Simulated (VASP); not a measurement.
Method: LDA (Ceperley-Alder, Perdew-Zunger), VASP's LDA PAW potentials (set 64) (plane waves; VASP).

VASP ran on this input.

POSCAR:
```
PbI2
1.0
  2.2308741373  -3.8639874996   0.0000000000
  2.2308741373   3.8639874996   0.0000000000
  0.0000000000   0.0000000000   6.8161076382
Pb I
1 2
Cartesian
  0.0000000000   0.0000000000   0.0000000000
  2.2308741373   1.2879984092   1.8707115971
  2.2308741373  -1.2879984092   4.9453960411
```

### INCAR
```
ALGO = Normal
EDIFF = 1E-7
ENCUT = 400
ICHARG = 11
ISMEAR = 0
LASPH = .True.
LCHARG = .False.
LMAXMIX = 4
LORBIT = 11
LREAL = .False.
LWAVE = .False.
NELM = 100
PREC = Accurate
SIGMA = 0.05
SYSTEM = PbI2
```

KPOINTS:
```
k-points along high-symmetry lines
10
Line-mode
Reciprocal
  0.000000   0.000000   0.000000 ! GAMMA
  0.500000  -0.000000   0.000000 ! M

  0.500000  -0.000000   0.000000 ! M
  0.333333   0.333333   0.000000 ! K

  0.333333   0.333333   0.000000 ! K
  0.000000   0.000000   0.000000 ! GAMMA

  0.000000   0.000000   0.000000 ! GAMMA
  0.000000   0.000000   0.500000 ! A

  0.000000   0.000000   0.500000 ! A
  0.500000  -0.000000   0.500000 ! L

  0.500000  -0.000000   0.500000 ! L
  0.333333   0.333333   0.500000 ! H

  0.333333   0.333333   0.500000 ! H
  0.000000   0.000000   0.500000 ! A

  0.500000  -0.000000   0.500000 ! L
  0.500000  -0.000000   0.000000 ! M

  0.333333   0.333333   0.500000 ! H
  0.333333   0.333333   0.000000 ! K
```

POTCAR, in this order: Pb_d I (LDA.64 set). Program: vasp_std. Read from the step before: CHGCAR.

What VASP printed:

### OSZICAR
```
       N       E                     dE             d eps       ncg     rms          rms(c)
DAV:   1     0.214518182980E+03    0.21452E+03   -0.10523E+04  3256   0.115E+03
DAV:   2     0.913470680668E+01   -0.20538E+03   -0.20070E+03  3870   0.308E+02
DAV:   3    -0.894343239169E+01   -0.18078E+02   -0.17739E+02  4142   0.100E+02
DAV:   4    -0.953260137866E+01   -0.58917E+00   -0.58839E+00  4298   0.225E+01
DAV:   5    -0.954322598363E+01   -0.10625E-01   -0.10624E-01  4084   0.251E+00
DAV:   6    -0.954356325813E+01   -0.33727E-03   -0.33727E-03  4502   0.445E-01
DAV:   7    -0.954356698762E+01   -0.37295E-05   -0.37295E-05  4060   0.443E-02
DAV:   8    -0.954356705414E+01   -0.66520E-07   -0.66531E-07  4214   0.683E-03
   1 F= -.95435671E+01 E0= -.95435671E+01  d E =-.334504E-11
```

**OUTCAR**
```
 val. band max:        3.3151378211   @ k =   0.0000   0.0000   0.5000

 cond. band min:       5.2205476493   @ k =   0.0000   0.0000   0.5000



 k-point     1 :       0.0000    0.0000    0.0000
  band No.  band energies     occupation
      1     -12.9539      2.00000
      2     -12.9539      2.00000
      3     -12.9271      2.00000
      4     -12.9203      2.00000
      5     -12.9203      2.00000
      6      -9.3847      2.00000
      7      -8.5020      2.00000
      8      -3.9906      2.00000
      9       1.8500      2.00000
     10       2.1108      2.00000
     11       2.1109      2.00000
     12       2.1497      2.00000
     13       2.1497      2.00000
     14       2.3625      2.00000
     15       5.5493      0.00000
     16       6.4709      0.00000
     17       6.4709      0.00000
     18       9.5646      0.00000

 k-point     2 :       0.0556    0.0000    0.0000
  band No.  band energies     occupation
      1     -12.9553      2.00000
      2     -12.9533      2.00000
      3     -12.9266      2.00000
      4     -12.9207      2.00000
      5     -12.9201      2.00000
      6      -9.3686      2.00000
      7      -8.4939      2.00000
      8      -3.9948      2.00000
      9       1.5130      2.00000
     10       1.9609      2.00000
     11       1.9648      2.00000
     12       2.2616      2.00000
     13       2.3935      2.00000
     14       2.4950      2.00000
     15       5.6343      0.00000
     16       6.3665      0.00000
     17       6.4905      0.00000
     18       9.7366      0.00000

 k-point     3 :       0.1111    0.0000    0.0000
  band No.  band energies     occupation
      1     -12.9596      2.00000
      2     -12.9518      2.00000
      3     -12.9254      2.00000
      4     -12.9216      2.00000
      5     -12.9195      2.00000
      6      -9.3209      2.00000
      7      -8.4709      2.00000
      8      -4.0093      2.00000
      9       1.0779      2.00000
     10       1.6717      2.00000
...
```

The density is held fixed in this step, so its total energy and stress have no physical meaning. Unless said otherwise, spin-orbit coupling is left out, though it shifts the bands of the heavy elements here.

The compound is PbI2 in the 1T layered structure. It was relaxed first, which changed the volume by -7 %.
